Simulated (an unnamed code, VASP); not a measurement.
# TiO2 in two plane-wave programs, part 2 of 2

Aim: how closely do two programs agree when they are given the same cell, functional and k mesh? Of the first pair: The structure shown is the end of the unnamed-code relaxation below.

VASP 6.6.1 and the unnamed code.

So far. Step 3 (VASP: single point, LDA, relaxed cell, pair 1): The run ends at a pressure of 0.16 GPa, with forces up to 0.080 eV/Å.

## Step 5: unnamed code: relaxation, LDA

Level of this step: the unnamed code beside VASP: Kohn-Sham DFT, plane waves, LDA (unnamed code).

The two programs are compared at the cell with which this relaxation starts, whose forces are those of its first step.

The structure compared here is the start of the unnamed-code relaxation; VASP solves that cell, so the two are compared at the walk's first step.

Input file input.yaml:

```yaml
crystal:
  lattice:
    - [3.02, 0.0, 0.0]
    - [-1.51, 2.6154, 0.0]
    - [0.0, 0.0, 20.0]
  atoms:
    - { symbol: Ti, position: [0.0, 0.0, 0.5] }
    - { symbol: O, position: [0.333333, 0.666667, 0.55635] }
    - { symbol: O, position: [0.666667, 0.333333, 0.44365] }
  periodic: [true, true, false]
kpoints:
  mp_grid: { grid: [9, 9, 1] }
hamiltonian:
  xc: lda
scf:
  occupations: { method: gaussian, width: 0.1 }
output:
  forces: true
  stress: true
  eigenvalues: true
relax:
  adjacent_minimum: "off"
  f_tol: 0.05
  max_steps: 80
  cell: { stress_2d_tol: 0.02 }
```

Command:

```sh
$ dft run input.yaml --threads 2 --pin off --max-ram 5120MiB --backend cpu --events-out ev --progress --plain --runs-dir out
```

Numbers of over 12 decimals in the logs are rounded to 6 here.

The program printed:

```text
[...]
--- Band table (eV; the first three rows and the last of 12) ---
[...]
--- Relaxed structure (7 steps of the walk, 7 accepted, 2 SCFs on fresh bases) ---
[...]
cell:  # Å, volume = 211.1025 Å³
    - [2.934451, 0.0, 0]
    - [-1.467225, 2.541309, 0]
    - [0, 0, 28.308]
  atoms:
    - { symbol: Ti, position: [0, 0, 0.353257] }
    - { symbol: O, position: [0.333333, 0.666667, 0.386857] }
    - { symbol: O, position: [0.666667, 0.333333, 0.319657] }
[key lines of the parts left out:]
SCF converged after 6 iterations
Free energy (F): -3564.657840 eV
Fermi energy:    -7.246375 eV
P = ½ c Tr σ = -0.0061 N/m
```

Run time: 16 s. Hardware: 2 threads of Arm Neoverse V1, shared host; peak memory 0.47 GiB.

## Step 6: VASP: single point, LDA, start cell, pair 2

The same cell, functional (in two slightly different forms), mesh and smearing now go to VASP, with its own data sets.

Input file INCAR:

```
SYSTEM = TiO2
PREC = Accurate
ENCUT = 520
EDIFF = 1E-06
NELM = 120
ISMEAR = 0
SIGMA = 0.1
LREAL = .FALSE.
ALGO = Normal
GGA = PW92
NBANDS = 18
LASPH = .TRUE.
LORBIT = 11
LWAVE = .FALSE.
LCHARG = .FALSE.
ISIF = 2
LDIPOL = .TRUE.
IDIPOL = 3
DIPOL = 0.5 0.5 0.353
LVHAR = .TRUE.
GGA_COMPAT = .FALSE.
EFERMI = MIDGAP
NELMDL = -8
KPAR = 2
```

Input file POSCAR:

```
TiO2
1.0
    3.0200020000      0.0000000000      0.0000000000
   -1.5100010000      2.6153980000      0.0000000000
    0.0000000000      0.0000000000     28.3080000000
Ti O
1 2
Direct
    0.0000000000      0.0000000000      0.3532570298
    0.3333333333      0.6666666667      0.3930690970
    0.6666666667      0.3333333333      0.3134449626
```

Input file KPOINTS:

```
Automatic mesh
0
Gamma
9 9 1
0 0 0
```

Potentials, in the order of the species: Ti_sv and O (LDA family, release 64).

Command:

```sh
$ mpirun -np 2 vasp_std
```

The program printed:

```text
[banner, memory and clock lines left out]
running    2 mpi-ranks, on    1 nodes
[...]
[... a notice as in an earlier step ...]

 LDA part: xc-table for (Slater(with rela. corr.)+PW92), standard interpolation
 POSCAR, INCAR and KPOINTS ok, starting setup
[...]
entering main loop
       N       E                     dE             d eps       ncg     rms          rms(c)
DAV:   1     0.219796795589E+03    0.21980E+03   -0.11597E+04   528   0.106E+03
DAV:   2    -0.478711123219E-01   -0.21984E+03   -0.21142E+03   600   0.288E+02
DAV:   3    -0.348633261687E+02   -0.34815E+02   -0.34695E+02   644   0.119E+02
DAV:   4    -0.362940365405E+02   -0.14307E+01   -0.14286E+01   640   0.228E+01
[...]
DAV:  26    -0.280031692931E+02   -0.42982E-05   -0.18608E-07   364   0.270E-03    0.405E-04
DAV:  27    -0.280031711659E+02   -0.18729E-05   -0.10504E-07   310   0.210E-03    0.938E-04
DAV:  28    -0.280031720588E+02   -0.89284E-06   -0.70855E-08   294   0.271E-03
   1 F= -.28003172E+02 E0= -.28003172E+02  d E =-.812258E-55
```

From OUTCAR (step 6):

```text
  Total       -6.0882851     -6.0882830     -7.9351937     -0.0000000      0.0000000      0.0000000
  in kB      -43.6265992    -43.6265842    -56.8609236     -0.0000000      0.0000000      0.0000000
  external PRESSURE =     -48.0380357 kB  Pullay stress =       0.0000000 kB

 POSITION                                       TOTAL-FORCE (eV/Angst)
 -----------------------------------------------------------------------------------
      0.00000      0.00000     10.00000         0.000000      0.000000     -0.000000
     -0.00000      1.74360     11.12700        -0.000000      0.000000     -3.499256
      1.51000      0.87180      8.87300         0.000000      0.000000      3.499256
 -----------------------------------------------------------------------------------
    total drift:                                0.000000     -0.000000      0.000053

  FREE ENERGIE OF THE ION-ELECTRON SYSTEM (eV)
  ---------------------------------------------------
  free  energy   TOTEN  =       -28.0031720588 eV

  energy  without entropy=      -28.0031720588  energy(sigma->0) =      -28.00317206

[... 1 part as in an earlier step ...]

[... 2 further parts left out ...]
[key lines of the parts left out:]
E-fermi :  -6.1867
```

The run ends at a pressure of -4.80 GPa, with forces up to 3.5 eV/Å.

## Step 7: Differences

What differs besides the data sets and the points named for the pairs above, as far as they apply: the unnamed code takes its cutoff from its data sets, VASP runs at 520 eV. Total energies have different zeros and are not compared.

Forces (eV/Å; atoms numbered as in POSCAR):

| atom | unnamed code x, y, z | VASP x, y, z |
| --- | --- | --- |
| Ti1 | 0.000, 0.000, 0.000 | 0.000, 0.000, 0.000 |
| O2 | 0.000, 0.000, -3.558 | 0.000, 0.000, -3.499 |
| O3 | 0.000, 0.000, 3.558 | 0.000, 0.000, 3.499 |

The forces differ by 28 meV/Å r.m.s., which is 1.7 % of the r.m.s. force of 1.650 eV/Å (both taken over all components). Where the cell holds vacuum, a pressure given here is an average over it and none of the material.

## Step 8: unnamed code: relaxation, LDA

This run makes the geometry at which the two programs are then compared.

The structure compared here is the end of the unnamed-code relaxation.

This is the run of step 5 again, met here at its other cell.

## Step 9: VASP: single point, LDA, relaxed cell, pair 3

The same cell, functional (in two slightly different forms), mesh and smearing now go to VASP, with its own data sets.

INCAR is that of step 6.

Input file POSCAR:

```
TiO2
1.0
    2.9344507829      0.0000000000      0.0000000000
   -1.4672253914      2.5413089241      0.0000000000
    0.0000000000      0.0000000000     28.3080000000
Ti O
1 2
Direct
    0.0000000000      0.0000000000      0.3532570298
    0.3333333333      0.6666666667      0.3868568633
    0.6666666667      0.3333333333      0.3196571963
```

KPOINTS is that of step 6.

Command:

```sh
$ mpirun -np 2 vasp_std
```

The program printed:

```text
[... set-up lines as in an earlier step ...]
 entering main loop
       N       E                     dE             d eps       ncg     rms          rms(c)
DAV:   1     0.232506930087E+03    0.23251E+03   -0.11906E+04   536   0.107E+03
DAV:   2    -0.658447741567E+00   -0.23317E+03   -0.22572E+03   586   0.301E+02
[... 27 cycles as in an earlier step ...]
   1 F= -.28849258E+02 E0= -.28849258E+02  d E =-.384347E-88
```

OUTCAR, selected parts (step 9):

```text
[... 6 parts as in an earlier step ...]

[... 1 further part left out ...]
[key lines of the parts left out:]
E-fermi :  -5.4410
```

The run ends at a pressure of 0.16 GPa, with forces up to 0.080 eV/Å.

## Step 10: Comparison

Both answers:

| quantity | unnamed code | VASP | difference |
| --- | --- | --- | --- |
| gap on the k mesh (eV) | 2.850 | 2.821 | +0.029 |

Forces (eV/Å; atoms numbered as in POSCAR):

| atom | unnamed code x, y, z | VASP x, y, z |
| --- | --- | --- |
| Ti1 | 0.000, 0.000, 0.000 | 0.000, 0.000, 0.000 |
| O2 | 0.000, 0.000, 0.000 | 0.000, 0.000, 0.080 |
| O3 | 0.000, 0.000, 0.000 | 0.000, 0.000, -0.080 |

The forces differ by 38 meV/Å r.m.s., where the r.m.s. force is 0.000 eV/Å in the unnamed code and 0.038 eV/Å in VASP: the atoms lie near their places of rest in the unnamed code, so a percentage would say little (all taken over all components). A gap on the mesh is an upper bound, since the band edges may lie between its points. Where the cell holds vacuum, a pressure given here is an average over it and none of the material.

## Step 11: Outcome

```yaml
r_m_s_force_difference_single_point_lda_relaxed_cell_pair_1: 38 meV/Å
r_m_s_force_difference_single_point_lda_start_cell_pair_2: 1.7 % of the r.m.s. force
r_m_s_force_difference_single_point_lda_relaxed_cell_pair_3: 38 meV/Å
```

**Reading.** The r.m.s. force difference is 38 meV/Å (single point, LDA, relaxed cell, pair 1), beyond the 12 meV/Å picked in this series as the mark of a large difference. What causes the difference of the single point, LDA, relaxed cell, pair 1 pair stays open here. What causes the difference of the single point, LDA, relaxed cell, pair 3 pair stays open here. Pairs 1 and 3 hold one cell, so they aren't independent. How closely two codes agree says nothing of how well the functional describes the real material.

[Lines on the potential files, build, host, timing and source positions are cut from VASP's logs without a mark.]

[Logs are printed without paths, hosts, clocks, repeated set-up lines and the standing remarks that a program may print on its own settings, such as how far it seeks lower states.]

[Hosts, paths, dates, database ids (printed as entryN), source tags and the programs' standing remarks are cut or masked in the printed files.]

[VASP runs that did not converge can be left out without a line of their own.]
